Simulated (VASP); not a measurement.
A convergence study with VASP on Li2O (antifluorite): a few settings are varied, all else stays as given below, so the limit is that of these other settings.

```xyz
3
Lattice="0.0000 2.3100 2.3100 2.3100 0.0000 2.3100 2.3100 2.3100 0.0000" Properties=species:S:1:pos:R:3 pbc="T T T"
Li     1.1550     1.1550     1.1550
Li     3.4650     3.4650     3.4650
O      0.0000     0.0000     0.0000
```

These are PBE GGA, VASP's PBE PAW potentials (set 64) (plane waves; VASP) values and carry that method's errors. The last row used: 700 eV cut-off, 15×15×15 Γ-centred mesh, second-order Methfessel-Paxton smearing of 0.40 eV, potentials Li_sv O.

Gaps are read on the run's mesh, which can miss a band edge.

| setting | E (eV/atom) | pressure (GPa) | gap on the mesh (eV) | irreducible k-points |
|---|---|---|---|---|
| ISMEAR = -1, SIGMA = 0.01, 4×4×4 mesh | -4.7841 | -0.15 | 4.974 | 8 |
| ISMEAR = -1, SIGMA = 0.2, 4×4×4 mesh | -4.7841 | -0.15 | 4.974 | 8 |
| ISMEAR = 0, SIGMA = 0.01, 4×4×4 mesh | -4.7841 | -0.15 | 4.974 | 8 |
| ISMEAR = 0, SIGMA = 0.2, 4×4×4 mesh | -4.7841 | -0.15 | 4.974 | 8 |
| ISMEAR = 1, SIGMA = 0.01, 4×4×4 mesh | -4.7841 | -0.15 | 4.974 | 8 |
| ISMEAR = 1, SIGMA = 0.2, 4×4×4 mesh | -4.7841 | -0.17 | 4.975 | 8 |
| ISMEAR = 2, SIGMA = 0.01, 4×4×4 mesh | -4.7841 | -0.15 | 4.974 | 8 |
| ISMEAR = 2, SIGMA = 0.2, 4×4×4 mesh | -4.7840 | -0.15 | 4.974 | 8 |
| ISMEAR = -1, SIGMA = 0.05, 9×9×9 mesh | -4.7851 | -0.17 | 5.078 | 35 |
| ISMEAR = -1, SIGMA = 0.2, 9×9×9 mesh | -4.7851 | -0.17 | 5.078 | 35 |
| ISMEAR = 0, SIGMA = 0.05, 9×9×9 mesh | -4.7851 | -0.17 | 5.078 | 35 |
| ISMEAR = 0, SIGMA = 0.2, 9×9×9 mesh | -4.7851 | -0.17 | 5.078 | 35 |
| ISMEAR = 1, SIGMA = 0.05, 9×9×9 mesh | -4.7851 | -0.17 | 5.078 | 35 |
| ISMEAR = 1, SIGMA = 0.2, 9×9×9 mesh | -4.7850 | -0.18 | 5.078 | 35 |
| ISMEAR = 2, SIGMA = 0.05, 9×9×9 mesh | -4.7851 | -0.17 | 5.078 | 35 |
| ISMEAR = 2, SIGMA = 0.2, 9×9×9 mesh | -4.7850 | -0.17 | 5.078 | 35 |
| ISMEAR = -1, SIGMA = 0.05, 15×15×15 mesh | -4.7850 | -0.17 | 5.014 | 120 |
| ISMEAR = -1, SIGMA = 0.4, 15×15×15 mesh | [?] | -0.15 | 5.014 | 120 |
| ISMEAR = 0, SIGMA = 0.05, 15×15×15 mesh | -4.7850 | -0.17 | 5.014 | 120 |
| ISMEAR = 0, SIGMA = 0.4, 15×15×15 mesh | -4.7850 | -0.17 | 5.014 | 120 |
| ISMEAR = 1, SIGMA = 0.05, 15×15×15 mesh | -4.7850 | -0.17 | 5.014 | 120 |
| ISMEAR = 1, SIGMA = 0.4, 15×15×15 mesh | -4.7848 | -0.27 | 5.019 | 120 |
| ISMEAR = 2, SIGMA = 0.05, 15×15×15 mesh | -4.7850 | -0.17 | 5.014 | 120 |
| ISMEAR = 2, SIGMA = 0.4, 15×15×15 mesh | -4.7849 | -0.21 | 5.016 | 120 |

Task: Some entries are withheld; supply them.

Result: 
- ISMEAR = -1, SIGMA = 0.4, 15×15×15 mesh, E (eV/atom): -4.7846

Left out are rungs that failed or repeat a setting and relaxations that didn't move; long series are thinned to 24 rows.

The compound is Li2O in the antifluorite structure. The cell was not relaxed at this level.
